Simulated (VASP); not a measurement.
Wanted: the native input for a VASP 6.6.1 run.

* Task: single point
* Functional: r2SCAN
* Potentials or basis: VASP PAW PBE potentials, release 64 (P, Cu, La)
* Cutoff: 520 eV
* k mesh: 7 × 7 × 4
* Occupations: tetrahedron
* Spin: no spin polarisation
* Dipole correction: no
* Further INCAR settings: ALGO = Normal; EDIFF = 1e-07

The system is LaCuP.

```
CELL_PARAMETERS angstrom
2.07679 3.59710 0.00000
-2.07679 3.59710 0.00000
0.00000 0.00000 6.73494
ATOMIC_POSITIONS crystal
P 0.33330 0.33340 0.22600
Cu 0.33330 0.33340 0.63100
La 0.00000 0.00000 0.00000
```

The cell was built by a generator and needn't be a form met in nature.

One way to write it, as run:

POSCAR

```
LaCuP
1.0
    2.0767890000      3.5971040000      0.0000000000
   -2.0767890000      3.5971040000      0.0000000000
    0.0000000000      0.0000000000      6.7349420000
P Cu La
1 1 1
Direct
    0.3333000000      0.3334000000      0.2260000000
    0.3333000000      0.3334000000      0.6310000000
    0.0000000000      0.0000000000      0.0000000000
```

INCAR.step1

```
SYSTEM = LaCuP
  ALGO = Normal
  EDIFF = 1E-4
  ENCUT = 520
  GGA = PE
  ISMEAR = -5
  LASPH = .TRUE.
  LCHARG = .FALSE.
  LMAXMIX = 6
  LREAL = .FALSE.
  LWAVE = .TRUE.
  NELM = 60
  PREC = Accurate
  SIGMA = 0.1
```

INCAR.step2

```
SYSTEM = LaCuP
  ALGO = Normal
  EDIFF = 1E-7
  ENCUT = 520
  ISIF = 2
  ISMEAR = -5
  ISTART = 1
  LASPH = .TRUE.
  LCHARG = .FALSE.
  LMAXMIX = 6
  LMIXTAU = .TRUE.
  LORBIT = 11
  LREAL = .FALSE.
  LWAVE = .FALSE.
  METAGGA = R2SCAN
  NELM = 60
  PREC = Accurate
  SIGMA = 0.1
```

KPOINTS

```
k-points
0
G
  7 7 4
  0 0 0
```

Potentials or basis: VASP PAW PBE potentials, release 64 (P, Cu, La).

Launch:

```console
$ cat potpaw_PBE.64/P/POTCAR potpaw_PBE.64/Cu/POTCAR potpaw_PBE.64/La/POTCAR > POTCAR
$ cp INCAR.step1 INCAR
$ mpirun -np 1 vasp_std > vasp.out
$ cp INCAR.step2 INCAR
$ mpirun -np 1 vasp_std > vasp.out
```

Results of the run:

```json
{
  "Pressure": "-3.5 GPa",
  "Largest force": "0.750 eV/Å",
  "Band gap on the k mesh": "none (metal or under the smearing width)",
  "Valence electrons inside the program's atomic spheres": "P 2.50; Cu 9.79; La 8.51"
}
```

Caveat: the PAW data sets were made with another functional, which shifts forces and pressure a little; tetrahedron occupations give inexact forces and stress in metals.

Wall time 10 min on 1 thread of Intel(R) Xeon(R) Platinum 8488C (Sapphire Rapids), with other jobs on the host, peak memory 0.34 GiB.
